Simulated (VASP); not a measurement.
Sb (a7) relaxed at rising pressure, starting from the A7 structure; the rows below are all R-3m, and other phases were not tried. The pressures are those reached. Method: PBEsol GGA, VASP's PBE PAW potentials (set 64) (plane waves; VASP).

```tsv
P (GPa)	V (Å³/atom)	k-mesh
-0.06	29.950	10×10×10
4.98	27.285	11×11×11
10.01	25.443	11×11×11
19.95	23.552	11×11×11
29.93	22.180	11×11×11
```

A change of mesh leaves a small step in the series. The internal coordinate rises from 0.236 at the lowest pressure to 0.249 at 10.01 GPa and stays near 0.25 above it, so the A7 pairing of layers is almost gone there and the cell is close to simple cubic. One smooth equation of state across this change is only a rough description.

Problem. Fit an equation of state and predict the volume at 44.94 GPa.

Solution. Least squares on the third-order Birch-Murnaghan form, P = (3B0/2)(y⁷ − y⁵)[1 + (3/4)(B′ − 4)(y² − 1)] with y = (V0/V)^(1/3), gives V0 = 29.958 Å³/atom, B0 = 36 GPa and B′ = 7.0, and so 20.785 Å³/atom. The run gave 20.593 Å³/atom, -0.9 % from the fit. Its cell had changed shape: the rhombohedral angle fell to about 55.8°, from 58.9° at 29.93 GPa, and the symmetry was slightly broken to C2/m. The fit knows nothing of such a change.

Pressures at which the relaxation failed are left out.
